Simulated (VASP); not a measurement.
Level of theory: PBEsol GGA, VASP's PBE PAW potentials (set 64) (plane waves; VASP).

The input files of a VASP run:

**POSCAR**
```
Y
1
    1.8018676456    -3.1209265762    -0.0000000000
    1.8018676456     3.1209265762    -0.0000000000
    0.0000000000    -0.0000000000     5.5470259334
Y
2
Direct
  0.3333330000   0.6666670000   0.2500000000
  0.6666670000   0.3333330000   0.7500000000
```

INCAR:
```
LMAXMIX  =  4   # l cut-off of mixed one-centre charges
NELM  =  100   # most electronic steps
LCHARG  =  .False.
LASPH  =  .True.
ISIF  =  3   # ions, shape and volume
LREAL  =  .False.
SYSTEM  =  Y
ALGO  =  Normal   # blocked Davidson
PREC  =  Accurate
GGA  =  PS   # PBEsol
LWAVE  =  .False.
SIGMA  =  0.1   # width (eV)
ISMEAR  =  1
EDIFF  =  1E-6
ENCUT  =  400
NSW  =  60   # most ionic steps
EDIFFG  =  -0.01   # ionic stop
IBRION  =  2   # conjugate gradients
```

File KPOINTS:
```
Automatic mesh
0
Gamma
11 11 6
0 0 0
```

POTCAR, in this order: Y_sv (PBE.64 set). Program: vasp_std.

Question: Estimate the energy per atom (σ→0), band gap (on the k-mesh).

Answer: 
| Quantity | Result |
|---|---|
| energy per atom (σ→0) | -6.823 eV/atom |
| band gap (on the k-mesh) | none (metal, semimetal or under 0.01 eV) |

**OSZICAR**
```
...
DAV:   2    -0.136454470192E+02    0.66897E-03   -0.18098E-03  2517   0.304E-01    0.945E-02
DAV:   3    -0.136452924833E+02    0.15454E-03   -0.14687E-03  3126   0.205E-01    0.560E-02
DAV:   4    -0.136453231517E+02   -0.30668E-04   -0.97585E-05  2366   0.646E-02    0.279E-02
DAV:   5    -0.136453572206E+02   -0.34069E-04   -0.94058E-05  3429   0.405E-02    0.149E-02
DAV:   6    -0.136453556876E+02    0.15330E-05   -0.30341E-06  1746   0.928E-03    0.686E-03
DAV:   7    -0.136453570475E+02   -0.13599E-05   -0.69193E-07  1044   0.761E-03    0.216E-03
DAV:   8    -0.136453572095E+02   -0.16193E-06   -0.11768E-07  1002   0.258E-03
   2 F= -.13645357E+02 E0= -.13646862E+02  d E =-.223078E-04
```

The compound is Y in the hcp structure. This run relaxes it. Symmetry was kept, so distortions that lower it aren't found. The start is the result of an earlier pass.
